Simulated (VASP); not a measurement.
Data:

```yaml
crystal:
  lattice:
    - [1.55285, -2.68961, 0.00000]
    - [1.55285, 2.68961, 0.00000]
    - [0.00000, 0.00000, 4.97388]
  atoms:
    - { symbol: Al, position: [0.66667, 0.33333, 0.50007] }
    - { symbol: Al, position: [0.33333, 0.66667, 0.00007] }
    - { symbol: N, position: [0.66667, 0.33333, 0.88193] }
    - { symbol: N, position: [0.33333, 0.66667, 0.38193] }
```

The numbers are results of r2SCAN meta-GGA, VASP's PBE PAW potentials (set 64) (plane waves; VASP), not measurements. Settings: 520 eV cut-off, 10×10×6 Γ-centred mesh, Gaussian smearing of 0.010 eV, potentials Al N.

Task: Give the direction-averaged independent-particle dielectric function (no local fields, no excitons; a broadening of 0.1 eV leaves a tail below the gap, and fine structure carries the noise of the k-mesh).

Result: 
```json
[
 {"ħω (eV)": "0.00", "ε₁": "4.15", "ε₂": "0.00"},
 {"ħω (eV)": "0.10", "ε₁": "4.15", "ε₂": "0.00"},
 {"ħω (eV)": "0.30", "ε₁": "4.16", "ε₂": "0.00"},
 {"ħω (eV)": "0.40", "ε₁": "4.16", "ε₂": "0.00"},
 {"ħω (eV)": "0.60", "ε₁": "4.17", "ε₂": "0.00"},
 {"ħω (eV)": "0.70", "ε₁": "4.17", "ε₂": "0.01"},
 {"ħω (eV)": "0.90", "ε₁": "4.18", "ε₂": "0.01"},
 {"ħω (eV)": "1.00", "ε₁": "4.19", "ε₂": "0.01"},
 {"ħω (eV)": "1.20", "ε₁": "4.20", "ε₂": "0.01"},
 {"ħω (eV)": "1.30", "ε₁": "4.21", "ε₂": "0.01"},
 {"ħω (eV)": "1.50", "ε₁": "4.23", "ε₂": "0.01"},
 {"ħω (eV)": "1.60", "ε₁": "4.25", "ε₂": "0.01"},
 {"ħω (eV)": "1.80", "ε₁": "4.27", "ε₂": "0.01"},
 {"ħω (eV)": "2.00", "ε₁": "4.30", "ε₂": "0.02"},
 {"ħω (eV)": "2.10", "ε₁": "4.32", "ε₂": "0.02"},
 {"ħω (eV)": "2.30", "ε₁": "4.35", "ε₂": "0.02"},
 {"ħω (eV)": "2.40", "ε₁": "4.37", "ε₂": "0.02"},
 {"ħω (eV)": "2.60", "ε₁": "4.42", "ε₂": "0.02"},
 {"ħω (eV)": "2.70", "ε₁": "4.44", "ε₂": "0.02"},
 {"ħω (eV)": "2.90", "ε₁": "4.49", "ε₂": "0.03"},
 {"ħω (eV)": "3.00", "ε₁": "4.52", "ε₂": "0.03"},
 {"ħω (eV)": "3.20", "ε₁": "4.58", "ε₂": "0.03"},
 {"ħω (eV)": "3.30", "ε₁": "4.61", "ε₂": "0.03"},
 {"ħω (eV)": "3.50", "ε₁": "4.69", "ε₂": "0.04"},
 {"ħω (eV)": "3.60", "ε₁": "4.73", "ε₂": "0.04"},
 {"ħω (eV)": "3.80", "ε₁": "4.81", "ε₂": "0.05"},
 {"ħω (eV)": "4.00", "ε₁": "4.91", "ε₂": "0.05"},
 {"ħω (eV)": "4.10", "ε₁": "4.96", "ε₂": "0.06"},
 {"ħω (eV)": "4.30", "ε₁": "5.09", "ε₂": "0.07"},
 {"ħω (eV)": "4.40", "ε₁": "5.15", "ε₂": "0.07"},
 {"ħω (eV)": "4.60", "ε₁": "5.31", "ε₂": "0.09"},
 {"ħω (eV)": "4.70", "ε₁": "5.41", "ε₂": "0.11"},
 {"ħω (eV)": "4.90", "ε₁": "5.60", "ε₂": "0.21"},
 {"ħω (eV)": "5.00", "ε₁": "5.66", "ε₂": "0.23"},
 {"ħω (eV)": "5.20", "ε₁": "5.84", "ε₂": "0.34"},
 {"ħω (eV)": "5.30", "ε₁": "5.96", "ε₂": "0.30"},
 {"ħω (eV)": "5.50", "ε₁": "6.41", "ε₂": "0.57"},
 {"ħω (eV)": "5.60", "ε₁": "6.40", "ε₂": "0.83"},
 {"ħω (eV)": "5.80", "ε₁": "6.23", "ε₂": "0.87"},
 {"ħω (eV)": "6.00", "ε₁": "6.92", "ε₂": "0.78"}
]
```
Up to 6 eV, where the table ends, ε₂ is highest at 5.7 eV (1.0), but this is only fine structure near the absorption edge: the main peak lies at higher energies. ε₁(0) averages 4.15, so the electronic refractive index below the gap tends to √4.15 = 2.04.

The compound is AlN in the wurtzite structure. It was relaxed first.
